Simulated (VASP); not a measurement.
# B14As11 in VASP: further runs

B14As11 is run at these levels: PBE; tasks: single point.

Everything below comes from runs of VASP 6.6.1. Logs are shortened: lines on timing, memory, paths and dates and some standing lists are left out, and cuts for length are marked.

### Step 1. The cell of the first run

The cell holds a disordered packing, 25 atoms: a = 7.179 Å, b = 7.266 Å, c = 7.633 Å, α = 89.75°, β = 89.30°, γ = 92.49°.

### Step 2. Single point, PBE

The input, INCAR:

```
  PREC = Accurate
  ENCUT = 520
  EDIFF = 1E-7
  ISMEAR = -1
  SIGMA = 0.05
  LREAL = Auto
  LASPH = T
  NELM = 80
  ALGO = Normal
  ISIF = 2
  LWAVE = F
  LCHARG = F
  GGA = PE
  NBANDS = 66
  ISYM = 0
```

The input, KPOINTS:

```
Automatic mesh
0
Gamma
  1 1 1
  0.25 0.25 0.25
```

The input, POSCAR:

```
B14As11
1.0
    7.1768880000     -0.1572900000      0.0453350000
   -0.1572900000      7.2646500000      0.0165920000
    0.0453350000      0.0165920000      7.6326130000
B As
14 11
Direct
    0.6792786102      0.8091370349      0.0703575175
    0.7568044908      0.2041886452      0.9019248546
    0.8261742027      0.2252083540      0.1190978418
    1.0094064915      0.0606507431      0.2019724097
    0.7901724609      0.9806570962      0.2235204993
    0.3702139658      0.0688839184      0.0264824678
    0.2786138439      0.8264632439      0.0157284751
    0.5066544960      0.9100045502      0.9703549784
    0.7047316644      0.4344948363      0.8726694058
    0.4992080333      0.4775086720      0.9896370457
    0.4652654536      0.6941745578      0.0262416615
    0.7341095330      0.8070306805      0.3501479626
    0.6316323586      0.0779454122      0.0640860052
    0.7910802206      0.6166041580      0.0047981841
    0.8990221445      0.8359915563      0.5887255202
    0.0823611910      0.6424402496      0.9213495806
    0.9271280831      0.4868975054      0.2110663864
    0.3290747883      0.9415439395      0.5851008426
    0.6928170855      0.0979396498      0.6612176096
    1.0172442059      0.0475226186      0.9379309207
    0.4498601652      0.3031693541      0.1952903158
    0.2723235498      0.2752170103      0.8631579790
    0.5082611335      0.6365315943      0.4439577441
    0.7485843256      0.5102660504      0.6191878974
    0.1809204321      0.1670442764      0.3964423944
```

Potentials or basis: VASP PAW PBE potentials, release 64 (B, As).

On the command line:

```console
$ cat potpaw_PBE.64/B/POTCAR potpaw_PBE.64/As/POTCAR > POTCAR
$ mpirun -np 1 vasp_std > vasp.out
```

OUTCAR:

```text
PREC = Accurate
   ENCUT = 520
   EDIFF = 1E-7
   ISMEAR = -1
   LREAL = Auto
   LASPH = T
   NELM = 80
   ISIF = 2
   GGA = PE
   ISYM = 0

 ion  position               nearest neighbor table
   1  0.679  0.809  0.070-   8 1.66  14 1.72  11 1.75   5 1.87  13 2.00
   2  0.757  0.204  0.902-   3 1.74   9 1.74  13 1.75  19 2.05  20 2.25
   3  0.826  0.225  0.119-   2 1.74  13 1.78   4 1.93   5 1.95  17 2.13  20 2.36
   4  0.009  0.061  0.202-   5 1.66   3 1.93  20 2.02  25 2.07
   5  0.790  0.981  0.224-  12 1.62   4 1.66  13 1.84   1 1.87   3 1.95
   6  0.370  0.069  0.026-   8 1.60   7 1.86  13 1.90  22 2.10  21 2.20
   7  0.279  0.826  0.016-  11 1.69   8 1.75   6 1.86  16 2.04
   8  0.507  0.910  0.970-   6 1.60  11 1.64  13 1.65   1 1.66   7 1.75
   9  0.705  0.434  0.873-   2 1.74  10 1.76  14 1.76  24 2.03
  10  0.499  0.478  0.990-  11 1.63   9 1.76  21 2.03  22 2.36
  11  0.465  0.694  0.026-  10 1.63   8 1.64   7 1.69   1 1.75
  12  0.734  0.807  0.350-   5 1.62  23 2.11  15 2.19
  13  0.632  0.078  0.064-   8 1.65   2 1.75   3 1.78   5 1.84   6 1.90   1 2.00  21 2.36
  14  0.791  0.617  0.005-   1 1.72   9 1.76  17 2.10  16 2.18
  15  0.899  0.836  0.589-  12 2.19  19 2.52  24 2.57
  16  0.082  0.642  0.921-   7 2.04  14 2.18  17 2.69
  17  0.927  0.487  0.211-  14 2.10   3 2.13  16 2.69
  18  0.329  0.942  0.585-  25 2.46  23 2.82  19 2.87
  19  0.693  0.098  0.661-   2 2.05  15 2.52  18 2.87
  20  0.017  0.048  0.938-   4 2.02   2 2.25   3 2.36  22 2.47
  21  0.450  0.303  0.195-  10 2.03   6 2.20  13 2.36  25 2.61  22 2.86
  22  0.272  0.275  0.863-   6 2.10  10 2.36  20 2.47  21 2.86
  23  0.508  0.637  0.444-  12 2.11  24 2.41  18 2.82
  24  0.749  0.510  0.619-   9 2.03  23 2.41  15 2.57
  25  0.181  0.167  0.396-   4 2.07  18 2.46  21 2.61

IMPORTANT INFORMATION: All symmetrisations will be switched off!
NOSYMM: (Re-)initialisation of all symmetry stuff for point group C_1.

----------------------------------------------------------------------------------------

                                     Primitive cell

  volume of cell :     397.7400

  direct lattice vectors                    reciprocal lattice vectors
     7.176888000 -0.157290000  0.045335000     0.139407623  0.003020279 -0.000834597
    -0.157290000  7.264650000  0.016592000     0.003020279  0.137718999 -0.000317317
     0.045335000  0.016592000  7.632613000    -0.000834597 -0.000317317  0.131022377

  length of vectors
     7.178754542  7.266371520  7.632765669     0.139442834  0.137752479  0.131025420

  position of ions in fractional coordinates (direct lattice)
     0.679278610  0.809137035  0.070357517
     0.756804491  0.204188645  0.901924855
     0.826174203  0.225208354  0.119097842
     0.009406492  0.060650743  0.201972410
     0.790172461  0.980657096  0.223520499
     0.370213966  0.068883918  0.026482468
[... 17 lines left out ...]
     0.748584326  0.510266050  0.619187897
     0.180920432  0.167044276  0.396442394

  ion indices of the primitive-cell ions
   primitive index   ion index
                 1           1
                 2           2
                 3           3
                 4           4
                 5           5
                 6           6
[... 17 lines left out ...]
                24          24
                25          25

----------------------------------------------------------------------------------------

 KPOINTS: Automatic mesh

Automatic generation of k-mesh.
 Grid dimensions read from file:
 generate k-points for:    1    1    1

 Generating k-lattice:

  Cartesian coordinates                     Fractional coordinates (reciprocal lattice)
     0.139407623  0.003020279 -0.000834597     1.000000000  0.000000000  0.000000000
     0.003020279  0.137718999 -0.000317317     0.000000000  1.000000000  0.000000000
    -0.000834597 -0.000317317  0.131022377     0.000000000 -0.000000000  1.000000000

  Length of vectors
     0.139442834  0.137752479  0.131025420

  Shift w.r.t. Gamma in fractional coordinates (k-lattice)
     0.250000000  0.250000000  0.250000000

 Subroutine IBZKPT returns following result:
 ===========================================

 Found      1 irreducible k-points:

 Following reciprocal coordinates:
            Coordinates               Weight
  0.250000  0.250000  0.250000      2.000000
   k-points           NKPTS =      1   k-points in BZ     NKDIM =      1   number of bands    NBANDS=     66
   number of dos      NEDOS =    301   number of ions     NIONS =     25
   total plane-waves  NPLWV = 174960
   dimension x,y,z NGX =    54 NGY =   54 NGZ =   60
   dimension x,y,z NGXF=   108 NGYF=  108 NGZF=  120
   ions per type =              14  11
   NGX,Y,Z   is equivalent  to a cutoff of  12.51, 12.35, 13.07 a.u.
   NGXF,Y,Z  is equivalent  to a cutoff of  25.01, 24.71, 26.14 a.u.
 SYSTEM =  unknown system
   PREC   = accura    normal or accurate (medium, high low for compatibility)
   ISTART =      0    job   : 0-new  1-cont  2-samecut
   ICHARG =      2    charge: 1-file 2-atom 10-const
   ISPIN  =      1    spin polarized calculation?
   LNONCOLLINEAR =      F non collinear calculations
   LSORBIT =      F    spin-orbit coupling
   LASPH  =      T    aspherical Exc in radial PAW
   ENCUT  =  520.0 eV  38.22 Ry    6.18 a.u.  13.35 13.51 14.19*2*pi/ulx,y,z
   NELM   =     80;   NELMIN=  2; NELMDL= -5     # of ELM steps
   EDIFF  = 0.1E-06   stopping-criterion for ELM
   LREAL  =      T    real-space projection
   EDIFFG = 0.1E-05   stopping-criterion for IOM
   NSW    =      0    number of steps for IOM
   IBRION =     -1    ionic relax: 0-MD 1-quasi-New 2-CG
   NFREE  =      0    steps in history (QN), initial steepest desc. (CG)
   ISIF   =      2    stress and relaxation
   ISYM   =      0    0-nonsym 1-usesym 2-fastsym
   POTIM  = 0.5000    time-step for ionic-motion
   TEBEG  =    0.0;   TEEND  =   0.0 temperature during run
   PSTRESS=    0.0 pullay stress
   NELECT =      97.0000    total number of electrons
   NUPDOWN=      -1.0000    fix difference up-down
   EMIN   =  10.00;   EMAX   =-10.00  energy-range for DOS
   EFERMI =   0.00;   METHOD = LEGACY
   ISMEAR =    -1;   SIGMA  =   0.05  broadening in eV -4-tet -1-fermi 0-gaus
   EFERMI_NEDOS =   21; number of points for ismear=-14 and -15
   IALGO  =     38    algorithm
   IMIX   =      4    mixing-type and parameters
     AMIX     =   0.40;   BMIX     =  1.00
     AMIX_MAG =   1.60;   BMIX_MAG =  1.00
  volume/ion in A,a.u.               =      15.91       107.36
  Fermi-wavevector in a.u.,A,eV,Ry     =   1.022819  1.932849 14.233867  1.046160
  Thomas-Fermi vector in A             =   2.156520
   LORBIT       =      0    0 simple, 1 ext, 2 COOP (PROOUT), +10 PAW based schemes
   GGA     = PE    functional components
   LHFCALC =     F    Hartree Fock is set to
   AEXX    =    0.0000 exact exchange contribution
   IVDW    =     0    specifies the selected vdW correction
   LEPSILON=     F    determine dielectric tensor
   LRPA    =     F    only Hartree local field effects (RPA)
 non-spin polarized calculation
  energy-cutoff  :      520.00
  volume of cell :      397.74
 maximum number of plane-waves:     10709
 NGX is ok and might be reduce to    54
   NGX = 27   NGY = 27   NGZ = 29

 number of electron      96.9999997 magnetization

 Free energy of the ion-electron system (eV)
  ---------------------------------------------------
  ext. energy  EPLUGINS =         0.00000000
  ---------------------------------------------------
  free energy    TOTEN  =      -132.46599638 eV

  energy without entropy =     -132.39403564  energy(sigma->0) =     -132.43001601

 E-fermi :   3.7553     XC(G=0):  -9.6115

 val. band max:        3.7545100022   @ k =   0.2500   0.2500   0.2500
 cond. band min:       4.2266690743   @ k =   0.2500   0.2500   0.2500
 fundamental gap:      0.4721590721
 Fermi energy:         3.7552746104

 k-point     1 :       0.2500    0.2500    0.2500
  band No.  band energies     occupation
      1     -10.8152      2.00000
      2      -9.7608      2.00000
      3      -9.3824      2.00000
      4      -9.0546      2.00000
      5      -8.5924      2.00000
      6      -8.2268      2.00000
[... 52 lines left out ...]
     59       6.3711      0.00000
     60       6.7308      0.00000
 [bands above 60 left out]

------------------------ aborting loop because EDIFF is reached ----------------------------------------

  FORCE on cell =-STRESS in cart. coord.  units (eV):
  Direction    XX          YY          ZZ          XY          YZ          ZX
  --------------------------------------------------------------------------------------
  -------------------------------------------------------------------------------------
  Total        2.3343007     -6.2321182      3.0619466     -6.9191298     -5.3292152     -2.8061563
  in kB        9.4030364    -25.1042357     12.3341416    -27.8716576    -21.4671595    -11.3037665
  external PRESSURE =      -1.1223525 kB  Pullay stress =       0.0000000 kB

 VOLUME and BASIS-vectors are now :
 -----------------------------------------------------------------------------
  energy-cutoff  :      520.00
  volume of cell :      397.74
      direct lattice vectors                 reciprocal lattice vectors
     7.176888000 -0.157290000  0.045335000     0.139407623  0.003020279 -0.000834597
    -0.157290000  7.264650000  0.016592000     0.003020279  0.137718999 -0.000317317
     0.045335000  0.016592000  7.632613000    -0.000834597 -0.000317317  0.131022377

 POSITION                                       TOTAL-FORCE (eV/Angst)
 -----------------------------------------------------------------------------------
      4.75103      5.77242      0.58123         1.155955      0.174981      0.304565
      5.44027      1.37929      6.92174         0.226836      0.867556      0.283775
      5.89934      1.50809      0.95022         0.278119     -1.279332     -0.177758
      0.06713      0.44248      1.54301        -0.641787      0.458333     -0.027119
      5.52686      7.00355      1.75814        -0.317269      0.206217     -0.984133
      2.64735      0.44263      0.22006        -0.408904      0.183972     -0.102560
[... 17 lines left out ...]
      5.32032      3.59943      4.76842         0.215538     -0.395592      0.012834
      1.29014      1.19164      3.03686        -0.171203      0.232400     -0.123718
 -----------------------------------------------------------------------------------
    total drift:                               -0.007220     -0.016123      0.002201

  FREE ENERGIE OF THE ION-ELECTRON SYSTEM (eV)
  ---------------------------------------------------
  free  energy   TOTEN  =      -132.4659963760 eV

  energy  without entropy=     -132.3940356411  energy(sigma->0) =     -132.43001601
```

It took 2 min on 1 thread of Intel Xeon 8259CL, shared host; peak memory 0.39 GiB.

What came out:

| Property | Result |
| --- | --- |
| Free energy | -132.4660 eV |
| Pressure | -0.1 GPa |
| Largest force | 2.048 eV/Å |
| Band gap on the k mesh | zero (an odd number of electrons rules out a gap without spin polarisation) |

Forces in eV/Å, atoms in the order of the input:
```
B    1.156  0.175  0.305
B    0.227  0.868  0.284
B    0.278 -1.279 -0.178
B   -0.642  0.458 -0.027
B   -0.317  0.206 -0.984
B   -0.409  0.184 -0.103
B    1.499  1.078  0.197
B   -0.971 -1.803 -0.002
B   -0.414 -0.094  0.298
B    0.676  0.282 -0.772
B   -0.436  0.069 -0.059
B   -0.578 -0.354  1.026
B    0.301 -0.329  1.018
B   -0.197  0.431  0.394
As  -0.263 -0.392 -0.470
As  -0.391 -0.178  0.035
As   0.066 -0.044  0.485
As   0.458 -0.234  0.174
As  -0.295  0.119 -1.102
As  -0.307  0.398 -0.451
As  -0.110  0.101  0.646
As   0.823 -0.062  0.047
As  -0.198  0.563 -0.652
As   0.216 -0.396  0.013
As  -0.171  0.232 -0.124
```

Caveat: the k points lie up to 0.88 Å⁻¹ apart, too coarse for converged energies and pressures of a metal; the atoms stand as in a frame of molecular dynamics.

[end of part 1 of 2]
